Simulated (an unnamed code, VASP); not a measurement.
# Ge3H4 (Ge wire along [110], 6 atoms a period, H-terminated) in two plane-wave programs, part 2 of 2

Wanted: the spread between two codes on one cell, functional and k mesh. The cell is taken from a series of runs on this material, whose earlier steps may have relaxed, scaled, displaced or heated it; both programs get it as it stands.

VASP 6.6.1 and the unnamed code.

So far: Starting point; VASP: single point, PBE, spin-orbit coupling.

### 3. The unnamed code: single point, PBE, spin-orbit coupling

Level of this step: the unnamed code beside VASP: Kohn-Sham DFT, plane waves, PBE, spin-orbit coupling (unnamed code).

The unnamed code runs on its PAW fully relativistic soft_1 files.

The same cell, functional, mesh and smearing now go to the unnamed code, which takes its cutoff from its data sets.

input.yaml

```yaml
crystal:
  lattice:
    - [12.921, 0.0, 0.0]
    - [0.0, 13.42, 0.0]
    - [0.0, 0.0, 4.0619297768]
  atoms:
    - { symbol: Ge, position: [0.442608233, 0.346043576, 0.0] }
    - { symbol: H, position: [0.522867954, 0.25990311, 0.0] }
    - { symbol: Ge, position: [0.545841606, 0.500015067, 0.0] }
    - { symbol: H, position: [0.286437738, 0.222875374, 0.5] }
    - { symbol: H, position: [0.250989015, 0.405332058, 0.5] }
    - { symbol: H, position: [0.286437738, 0.77715476, 0.5] }
    - { symbol: H, position: [0.250989015, 0.594698076, 0.5] }
    - { symbol: Ge, position: [0.33840263, 0.326827631, 0.5] }
    - { symbol: Ge, position: [0.33840263, 0.673202503, 0.5] }
    - { symbol: Ge, position: [0.653725959, 0.500015067, 0.5] }
    - { symbol: H, position: [0.724661361, 0.406991796, 0.5] }
    - { symbol: H, position: [0.724661361, 0.593038337, 0.5] }
    - { symbol: Ge, position: [0.442608233, 0.653986558, 0.0] }
    - { symbol: H, position: [0.522867954, 0.740127024, 0.0] }
kpoints:
  mp_grid: { grid: [1, 1, 13] }
  band_path: { path: ["Γ", Z], npoints: 90 }
scf:
  occupations: { method: fermi_dirac, width: 0.05 }
hamiltonian:
  xc: pbe
  pseudopotentials: { kind: paw_fr, paw: { folder: soft_1 } }
magnetization:
  noncollinear: true
  spin_orbit: true
```

Launch:

```sh
dft run input.yaml --threads 4 --pin off --max-ram 16384MiB --backend cpu --events-out ev --progress --plain --runs-dir out
```

Numbers of over 12 decimals in the logs are rounded to 6 here.

Output:

```text
Engine: dft, aarch64-unknown-linux-gnu
Pseudopotentials: kind: paw_fr
Pseudopotential: Ge, paw, valence charge 14, recommended cutoff 420 eV (normal), soft_1/Ge.paw
Pseudopotential: H, paw, valence charge 1, recommended cutoff 420 eV (normal), soft_1/H.paw
Functional definition: PBE
  parameter kappa = 0.804
  parameter beta = 0.066725
  exchange = pbe_x(kappa = kappa, mu = beta*pi^2/3)
  correlation = pbe_c(beta = beta)
non-collinear run that drives no moment, with spin-orbit: no starting moment large enough to seed its density (crystal.atoms[].spin), no starting occupations that ask for one, no magnetisation constraint and no magnetic field, so the semilocal B_xc is pinned to zero
Crystal: 14 atoms, lattice volume = 704.338 Å³
Basis set: ecut = 420 eV, 13815 PW (Γ)
Bands: 120, of which v1, the nominal top of the filled ones, is band 92 counted from 1 (91 counted from 0)
Symmetry: 4 space group operations + 4 with time reversal
Magnetic group: BNS 25.58 (UNI 156), of the structure as read, at distance tolerance 8.9e-5 Å
k-points: 7 of 13
Projection manifold: j_resolved (fully-relativistic pseudo-atomic orbitals)
Non-local potential: Ge, projectors of the file, resolved by j, l = 0: 2, l = 1: 4, l = 2: 6, l = 3: 2
Non-local potential: H, projectors of the file, resolved by j, l = 0: 2, l = 1: 2
PAW form: soft (Blöchl's): semilocal exchange-correlation on the pseudo side does not see the compensation charge
PAW one-centre angular grid: Ge, 590 points (default); XC on 64 Gauss nodes
PAW one-centre angular grid: H, 110 points (default); XC on 64 Gauss nodes
Initial density: superposition of atomic densities (neutral atoms: chi_scale 0, normalization atom)
Initial wavefunctions: pseudopotential atomic-orbital guess
Functional: x = pbe(κ = 0.804, μ = 0.219515), c = pbe(β = 0.066725)
SCF iter   1: F=—  HF=-25897.957200 eV  |F-HF|=—  |Δ(HF+E_count)|=         —  Δρ=3.38e-2  dr2=6.77e0  dr2_m=0.00e0 (ungated)  ethr=3.10e-3  |M|=0.00e0 ∫|m|=0.00e0 μB  |m|>n=0.0e0 m-floor=0.0e0 τ_xc=0.0e0  β_m=0.30  ⟨swp⟩=8.0  Hψ=4222  notcnv=0  defer=32
preconditioner: auto → Resta (q_TF=auto, 1.943 Å⁻¹)  ε∞=1.6  [insulator: Δε(μ)=2.321 eV  Ē_g=9.855 eV  σ=0.050 eV  W_gap=1.00  n_scr=92 (ndim 8)  ℏωp=7.9 eV  f_vac=0.610  D(μ)=0.00/eV (n_scr^D=0)  ε∞_Penn≈1.6  vacuum switching on, ρ_ref=7.0e-3 e/Å³]
spin=Noncollinear: Resta preconditioning applied to the charge; magnetization (m_x, m_y, m_z) channels mix plain (no charge-response kernel on spin).
SCF iter   2: F=—  HF=-25896.822153 eV  |F-HF|=—  |Δ(HF+E_count)|=    1.14e0  Δρ=2.22e-2  dr2=3.06e0  dr2_m=0.00e0 (ungated)  ethr=3.10e-3  |M|=0.00e0 ∫|m|=0.00e0 μB  |m|>n=0.0e0 m-floor=0.0e0 τ_xc=0.0e0  β_m=0.60  ⟨swp⟩=2.9  Hψ=1069  notcnv=0  defer=142
SCF iter   3: F=—  HF=-25895.915928 eV  |F-HF|=—  |Δ(HF+E_count)|=   9.06e-1  Δρ=2.23e-3  dr2=7.30e-2  dr2_m=0.00e0 (ungated)  ethr=3.10e-3  |M|=0.00e0 ∫|m|=0.00e0 μB  |m|>n=0.0e0 m-floor=0.0e0 τ_xc=0.0e0  β_m=0.54  ⟨swp⟩=3.7  Hψ=1034  notcnv=0  defer=142
SCF iter   4: F=—  HF=-25895.905633 eV  |F-HF|=—  |Δ(HF+E_count)|=   1.03e-2  Δρ=1.17e-3  dr2=6.08e-3  dr2_m=0.00e0 (ungated)  ethr=7.93e-5  |M|=0.00e0 ∫|m|=0.00e0 μB  |m|>n=0.0e0 m-floor=0.0e0 τ_xc=0.0e0  β_m=0.65  ⟨swp⟩=3.1  Hψ=1328  notcnv=0  defer=142
SCF iter   5: F=—  HF=-25895.907980 eV  |F-HF|=—  |Δ(HF+E_count)|=   2.35e-3  Δρ=3.28e-4  dr2=8.66e-4  dr2_m=0.00e0 (ungated)  ethr=6.61e-6  |M|=0.00e0 ∫|m|=0.00e0 μB  |m|>n=0.0e0 m-floor=0.0e0 τ_xc=0.0e0  β_m=0.66  ⟨swp⟩=2.3  Hψ=1046  notcnv=0  defer=142
SCF iter   6: F=—  HF=-25895.908250 eV  |F-HF|=—  |Δ(HF+E_count)|=   2.70e-4  Δρ=6.35e-5  dr2=4.64e-5  dr2_m=0.00e0 (ungated)  ethr=9.41e-7  |M|=0.00e0 ∫|m|=0.00e0 μB  |m|>n=0.0e0 m-floor=0.0e0 τ_xc=0.0e0  β_m=0.62  ⟨swp⟩=2.0  Hψ=1342  notcnv=0  defer=142
SCF iter   7: F=—  HF=-25895.908289 eV  |F-HF|=—  |Δ(HF+E_count)|=   3.90e-5  Δρ=2.35e-5  dr2=5.19e-6  dr2_m=0.00e0 (ungated)  ethr=5.04e-8  |M|=0.00e0 ∫|m|=0.00e0 μB  |m|>n=0.0e0 m-floor=0.0e0 τ_xc=0.0e0  β_m=0.68  ⟨swp⟩=2.0  Hψ=1376  notcnv=0  defer=142
SCF iter   8: F=—  HF=-25895.908295 eV  |F-HF|=—  |Δ(HF+E_count)|=   5.18e-6  Δρ=9.93e-6  dr2=1.40e-6  dr2_m=0.00e0 (ungated)  ethr=5.64e-9  |M|=0.00e0 ∫|m|=0.00e0 μB  |m|>n=0.0e0 m-floor=0.0e0 τ_xc=0.0e0  β_m=0.64  ⟨swp⟩=3.0  Hψ=1556  notcnv=0  defer=142
SCF iter   9: F=—  HF=-25895.908295 eV  |F-HF|=—  |Δ(HF+E_count)|=   2.94e-7  Δρ=3.32e-6  dr2=1.18e-7  dr2_m=0.00e0 (ungated)  ethr=1.52e-9  |M|=0.00e0 ∫|m|=0.00e0 μB  |m|>n=0.0e0 m-floor=0.0e0 τ_xc=0.0e0  β_m=0.65  ⟨swp⟩=2.0  Hψ=1243  notcnv=0  defer=142
SCF iter  10: F=-25895.908295 eV  HF=-25895.908295 eV  |F-HF|=9.53e-9  |Δ(HF+E_count)|=   8.72e-8  Δρ=8.91e-7  dr2=7.48e-9  dr2_m=0.00e0 (ungated)  ethr=1.09e-10  |M|=0.00e0 ∫|m|=0.00e0 μB  |m|>n=0.0e0 m-floor=0.0e0 τ_xc=0.0e0  ⟨swp⟩=15.7  Hψ=4342  notcnv=0
SCF 1 converged in 10 iterations: F = -25895.908295 eV  dr2 = 7.48e-9
  greatest PAW one-centre occupation: 0.998 electrons in one spin orbital (limit 2), on the Ge atom at site 9 (counted from 0), in its partial waves of l = 2
NSCF: frozen V_eff on 91 k-points
SCF converged after 10 iterations
Magnetization: |M| = 0.0000 μB,  M = (+0.0000, +0.0000, +0.0000) μB
Absolute magnetization: 0.0000 μB (∫|m|)
  site 0: m = (+0.0000, +0.0000, +0.0000) μB, |m| = 0.0000 μB  (R = 0.64 Å)
  site 1: m = (+0.0000, +0.0000, +0.0000) μB, |m| = 0.0000 μB  (R = 0.64 Å)
  site 2: m = (+0.0000, +0.0000, +0.0000) μB, |m| = 0.0000 μB  (R = 1.01 Å)
  site 3: m = (+0.0000, +0.0000, +0.0000) μB, |m| = 0.0000 μB  (R = 0.64 Å)
  site 4: m = (+0.0000, +0.0000, +0.0000) μB, |m| = 0.0000 μB  (R = 0.64 Å)
  site 5: m = (+0.0000, +0.0000, +0.0000) μB, |m| = 0.0000 μB  (R = 0.64 Å)
  site 6: m = (+0.0000, +0.0000, +0.0000) μB, |m| = 0.0000 μB  (R = 0.64 Å)
  site 7: m = (+0.0000, +0.0000, +0.0000) μB, |m| = 0.0000 μB  (R = 0.64 Å)
  site 8: m = (+0.0000, +0.0000, +0.0000) μB, |m| = 0.0000 μB  (R = 0.64 Å)
  site 9: m = (+0.0000, +0.0000, +0.0000) μB, |m| = 0.0000 μB  (R = 0.64 Å)
  site 10: m = (+0.0000, +0.0000, +0.0000) μB, |m| = 0.0000 μB  (R = 0.64 Å)
  site 11: m = (+0.0000, +0.0000, +0.0000) μB, |m| = 0.0000 μB  (R = 0.64 Å)
  site 12: m = (+0.0000, +0.0000, +0.0000) μB, |m| = 0.0000 μB  (R = 0.64 Å)
  site 13: m = (+0.0000, +0.0000, +0.0000) μB, |m| = 0.0000 μB  (R = 0.64 Å)
Free energy (F): -25895.908295 eV
Harris-Foulkes:  -25895.908295 eV  (|F-HF|=9.53e-9)
Internal energy: -25895.908295 eV  (E = F + TS)
E sigma→0 (E₀):  -25895.908295 eV
Fermi energy:    -1.409834 eV
--- Per-component energies (eV) ---
  E_band       = -1793.872565
  E_kinetic    = 657.086373
  E_local      = -37988.731716  (includes V_loc(G=0)·N_el)
  E_nonlocal   = 1318.646965
  E_hartree    = 18231.798302
  E_xc         = -495.493218
  E_vxc        = -475.072953  (∫ρ·V_xc dr)
  E_paw        = -12094.126180  (= ΣΔE_a)
  E_vpaw       = -1769.390154  (= ΣTr[D̂ρ^β])
  E_aug_tail   = -0.007413  (compensation charges beyond the density's cutoff)
  E_ewald      = 4474.918591
  E_smearing   = -0.000000  (= −TS)
  E_closure    = 0.000000  (closes the sum)
  Σ components = -25895.908295   (vs F -25895.908295, Δ=0.00e0)
--- Band table (eV; the first three rows and the last of 7) ---
  k-point 0: bands = [... 88 lower, -3.0101, -3.0101, -2.5277, -2.5277, -0.2655, -0.2655, -0.2156, -0.2156, ... 24 higher]
  k-point 1: bands = [... 88 lower, -3.3517, -3.3447, -2.9216, -2.9207, 0.1520, 0.1591, 0.2169, 0.2253, ... 24 higher]
  k-point 2: bands = [... 88 lower, -3.6108, -3.6005, -3.4842, -3.4620, 0.8326, 0.8484, 1.0010, 1.0206, ... 24 higher]
  k-point 6: bands = [... 88 lower, -4.2087, -4.2076, -4.1071, -4.1055, 0.5270, 0.5300, 0.8424, 0.8462, ... 24 higher]
```

Elapsed: 12 min, on 4 threads of Arm Neoverse V1, shared host; peak memory 8.5 GiB.

### 4. Side by side

Known differences besides the potentials themselves: spin-orbit coupling enters by fully relativistic files in the unnamed code and inside the spheres in VASP; the cutoff is 420 eV in the unnamed code and 410 eV in VASP. Total energies have different zeros and are not compared.

Compared:

```tsv
quantity	unnamed code	VASP	difference
gap on the k mesh (eV)	2.262	2.268	-0.006
```

A gap on the mesh is an upper bound, since the band edges may lie between its points.

### 5. Results

| Item | Value |
| --- | --- |
| difference in gap on the k mesh (single point, PBE, spin-orbit coupling) | -0.0057 eV |

In words: The difference in gap on the k mesh is -0.0057 eV (single point, PBE, spin-orbit coupling), within the 0.08 eV picked in this series as the mark of a large difference. Such differences can come from data sets, numerical settings and the points named under the comparisons, not from the functional's error against experiment.

[Lines on the potential files, build, host, timing and source positions are cut from VASP's logs without a mark.]

[Logs are printed without paths, hosts, clocks, repeated set-up lines and the standing remarks that a program may print on its own settings, such as how far it seeks lower states.]

[Hosts, paths, dates, database ids (printed as entryN), source tags and the programs' standing remarks are cut or masked in the printed files.]

[VASP runs that did not converge can be left out without a line of their own.]
